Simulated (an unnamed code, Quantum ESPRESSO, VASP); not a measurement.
**One structure in several programs: SrGe2Ru2 (I4/mmm, 5 atoms in the cell)**

Self-consistent single point.

```
CELL_PARAMETERS angstrom
     -2.15241     2.15241     5.14697
      2.15241    -2.15241     5.14697
      2.15241     2.15241    -5.14697
ATOMIC_POSITIONS crystal
  Sr 0.00000 0.00000 0.00000
  Ge 0.64218 0.64218 0.00000
  Ge 0.35782 0.35782 0.00000
  Ru 0.75000 0.25000 0.50000
  Ru 0.25000 0.75000 0.50000
```

All programs got the same cell, k-point mesh and kind of occupations (in the unnamed code's words: kpoints.mp_grid.grid = 6 6 6; scf.occupations.method = gaussian; scf.occupations.width = 0.0037 Ry); potentials, basis and cutoffs are each program's usual ones.

```csv
code,model,pressure (GPa),largest force (eV/Å),cutoff
unnamed code,"LDA (PW92), PAW files made with PBE",-4.27,0.115,default
Quantum ESPRESSO,"LDA (PZ), GBRV 1.5 ultrasoft (LDA) pseudopotentials",-4.23,0.109,50 Ry
VASP,"LDA (PZ), VASP's LDA PAW potentials (set 64)",-4.61,0.067,300 eV
```

The spread over the programs that give each value: pressure within 0.38 GPa; largest force within 0.048 eV/Å.

The starting cell comes from a database of computed structures (which also holds hypothetical and non-ambient phases and stackings), without a prior relaxation at this level. Its lattice was rescaled by a random factor within 2.5 % of one. On the unnamed code's run: Spin polarisation is off. In the base run, with a pressure of about -4 GPa the cell is away from its equilibrium volume at this level.

Question: Why do the programs differ, and what cannot be compared?

Answer: Differences of this kind can come from the potentials, where these differ, and from what each basis and cutoff leave unconverged. The valence holds different numbers of electrons (unnamed code 70, Quantum ESPRESSO 70, VASP 66). The zero of total energies and Fermi levels follows the potentials and each program's conventions, so they are not compared here. The unnamed code's pressure is given at a fixed set of plane waves, as the other plane-wave codes print theirs; with its correction for the finite basis it is -4.17 GPa. The unnamed code's smearing width was typed in Ry to four decimals, so it matches the others to a few per cent. The same LDA comes in different parametrisations, which differ slightly.

VASP's run is marked for a possible Pulay error in its stress at this cutoff; no cutoff test was made.

Left out of this page: ABINIT, GPAW, CP2K, Elk, FLEUR and SIESTA (not drawn, or without a comparable value).

Keys are those of the unnamed code.
